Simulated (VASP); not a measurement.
Computed with SCAN meta-GGA, VASP's PBE PAW potentials (set 64) (plane waves; VASP 6.6.1).

VASP ran on this input.

### POSCAR
```
YbO
1
    0.0000000000     2.3264337853     2.3264337853
    2.3264337853     0.0000000000     2.3264337853
    2.3264337853     2.3264337853     0.0000000000
Yb O
1 1
Direct
  0.0000000000   0.0000000000   0.0000000000
  0.5000000000   0.5000000000   0.5000000000
```

**KPOINTS**
```
K-points
0
gamma
12 12 12
0 0 0
```

### INCAR
```
# general
SYSTEM   =  YbO
PREC     =  Accurate
ENCUT    =  520
LREAL    =  .FALSE.
LASPH    =  .TRUE.
NBANDS   =  33

# electronic loop
EDIFF    =  1E-7
NELM     =  100
ALGO     =  Normal
LMAXMIX  =  6
LMIXTAU  =  .TRUE.

# smearing
ISMEAR   =  0
SIGMA    =  0.01

# functional
METAGGA  =  SCAN

# output
LWAVE    =  .FALSE.
LCHARG   =  .FALSE.
NEDOS    =  1001

# other
LOPTICS  =  .TRUE.
LPEAD    =  .TRUE.
CSHIFT   =  0.1
```

POTCAR, in this order: Yb_2 O (PBE.64 set). Program: vasp_std.

What VASP printed:

File OUTCAR:
```
 ion  position               nearest neighbor table
   1  0.000  0.000  0.000-   2 2.33   2 2.33   2 2.33   2 2.33   2 2.33   2 2.33
   2  0.500  0.500  0.500-   1 2.33   1 2.33   1 2.33   1 2.33   1 2.33   1 2.33
  LATTYP: Found a face centered cubic cell.
 ALAT       =     4.6528675706
 Subroutine PRICEL returns:
 Original cell was already a primitive cell.
 Subroutine GETGRP returns: Found 48 space group operations
The static configuration has the point symmetry O_h .
The dynamic configuration has the point symmetry O_h .
 Subroutine INISYM returns: Found 48 space group operations
 Subroutine IBZKPT returns following result:
 Found     72 irreducible k-points:

 Following reciprocal coordinates:
            Coordinates               Weight
  0.000000  0.000000  0.000000      1.000000
  0.083333  0.000000  0.000000      8.000000
  0.166667  0.000000  0.000000      8.000000
  0.250000  0.000000  0.000000      8.000000
  0.333333  0.000000  0.000000      8.000000
  0.416667  0.000000  0.000000      8.000000
  0.500000  0.000000  0.000000      4.000000
  0.083333  0.083333  0.000000      6.000000
  0.166667  0.083333  0.000000     24.000000
...
```

File OSZICAR:
```
       N       E                     dE             d eps       ncg     rms          rms(c)
DAV:   1     0.244484115205E+02    0.24448E+02   -0.52628E+03  4776   0.447E+02
DAV:   2    -0.643752661144E+02   -0.88824E+02   -0.82300E+02  5586   0.157E+02
DAV:   3    -0.676554486013E+02   -0.32802E+01   -0.32583E+01  5837   0.252E+01
DAV:   4    -0.676611100927E+02   -0.56615E-02   -0.56610E-02  5158   0.103E+00
DAV:   5    -0.676611149398E+02   -0.48472E-05   -0.48471E-05  5643   0.304E-02    0.212E+01
DAV:   6    -0.642640465100E+02    0.33971E+01   -0.22725E+00  4987   0.951E+00    0.175E+01
DAV:   7    -0.643671303237E+02   -0.10308E+00   -0.64166E-01  4854   0.354E+00    0.101E+01
DAV:   8    -0.625973275596E+02    0.17698E+01   -0.46057E-01  4899   0.318E+00    0.130E+00
DAV:   9    -0.641489451243E+02   -0.15516E+01   -0.21127E-01  4783   0.261E+00    0.193E+00
DAV:  10    -0.642324157253E+02   -0.83471E-01   -0.21280E-02  4822   0.915E-01    0.112E+00
DAV:  11    -0.642408830220E+02   -0.84673E-02   -0.50278E-03  4906   0.397E-01    0.872E-01
DAV:  12    -0.642519243253E+02   -0.11041E-01   -0.24014E-02  5067   0.843E-01    0.429E-01
DAV:  13    -0.642530373619E+02   -0.11130E-02   -0.38063E-03  4961   0.306E-01    0.736E-02
DAV:  14    -0.642525056797E+02    0.53168E-03   -0.27832E-04  4899   0.872E-02    0.314E-02
DAV:  15    -0.642531009483E+02   -0.59527E-03   -0.20629E-04  4820   0.791E-02    0.114E-02
DAV:  16    -0.642530979907E+02    0.29575E-05   -0.63437E-06  5602   0.138E-02    0.413E-03
DAV:  17    -0.642531044999E+02   -0.65092E-05   -0.45160E-06  4877   0.130E-02    0.196E-02
DAV:  18    -0.642530938597E+02    0.10640E-04   -0.14675E-06  4923   0.709E-03    0.820E-03
DAV:  19    -0.642530893293E+02    0.45304E-05   -0.78004E-07  5081   0.430E-03    0.296E-03
DAV:  20    -0.642530871937E+02    0.21356E-05   -0.45699E-08  5213   0.105E-03    0.230E-03
DAV:  21    -0.642530869711E+02    0.22260E-06   -0.26305E-08  3924   0.923E-04    0.107E-03
DAV:  22    -0.642530855368E+02    0.14344E-05   -0.18238E-08  2489   0.679E-04    0.102E-04
DAV:  23    -0.642530860206E+02   -0.48387E-06   -0.20007E-09  2425   0.220E-04    0.680E-05
DAV:  24    -0.642530858155E+02    0.20514E-06   -0.12331E-10  2416   0.523E-05    0.390E-05
DAV:  25    -0.642530858507E+02   -0.35227E-07   -0.45305E-11  2414   0.383E-05
   1 F= -.64253086E+02 E0= -.64253086E+02  d E =-.410938E-21
 imaginary and real dielectric function
```

File OUTCAR:
```
------------------------ aborting loop because EDIFF is reached ----------------------------------------
  FORCE on cell =-STRESS in cart. coord.  units (eV):
  Direction    XX          YY          ZZ          XY          YZ          ZX
  --------------------------------------------------------------------------------------
  Total        0.0104391      0.0104391      0.0104391      0.0000000     -0.0000000      0.0000000
  in kB        0.6641554      0.6641554      0.6641554      0.0000000     -0.0000000      0.0000000
  external PRESSURE =       0.6641554 kB  Pullay stress =       0.0000000 kB
  volume of cell :       25.18
      direct lattice vectors                 reciprocal lattice vectors
     0.000000000  2.326433785  2.326433785    -0.214921225  0.214921225  0.214921225
     2.326433785  0.000000000  2.326433785     0.214921225 -0.214921225  0.214921225
     2.326433785  2.326433785  0.000000000     0.214921225  0.214921225 -0.214921225
 POSITION                                       TOTAL-FORCE (eV/Angst)
 -----------------------------------------------------------------------------------
      0.00000      0.00000      0.00000         0.000000      0.000000      0.000000
      2.32643      2.32643      2.32643         0.000000      0.000000      0.000000
 -----------------------------------------------------------------------------------
    total drift:                                0.000000     -0.000000      0.000000
  FREE ENERGIE OF THE ION-ELECTRON SYSTEM (eV)
  ---------------------------------------------------
  free  energy   TOTEN  =       -64.2530858507 eV

  energy  without entropy=      -64.2530858507  energy(sigma->0) =      -64.25308585

 plasma frequency squared (from intraband transitions) (eV^2)
  --------------------------------------------------------------------------------------
       0.000       0.000       0.000
       0.000       0.000       0.000
       0.000       0.000       0.000

 plasma frequency squared (from interband transitions, int dw w eps(2)(w)) (eV^2)
  --------------------------------------------------------------------------------------
     825.269       0.000      -0.000       0.000       0.000       0.000
      -0.000      -0.000     825.269       0.000      -0.000       0.000
       0.000      -0.000      -0.000      -0.000     825.269       0.000
```
(Selected blocks of OUTCAR.)

The 4f electrons are frozen in the core of the lanthanide potential, so 4f levels, which can set the real gap, are missing. Divalent Yb has a full 4f shell, so no 4f magnetism is lost.

The structure comes from a measured YbO entry (Fm-3m) of the Crystallography Open Database, whose conditions weren't checked. It was relaxed first, which changed the volume by -12 %. That is far more than SCAN's usual miss for an oxide, so this setup (SCAN with a frozen-4f PBE potential) describes YbO's volume poorly, and the results belong to a cell that is too small.
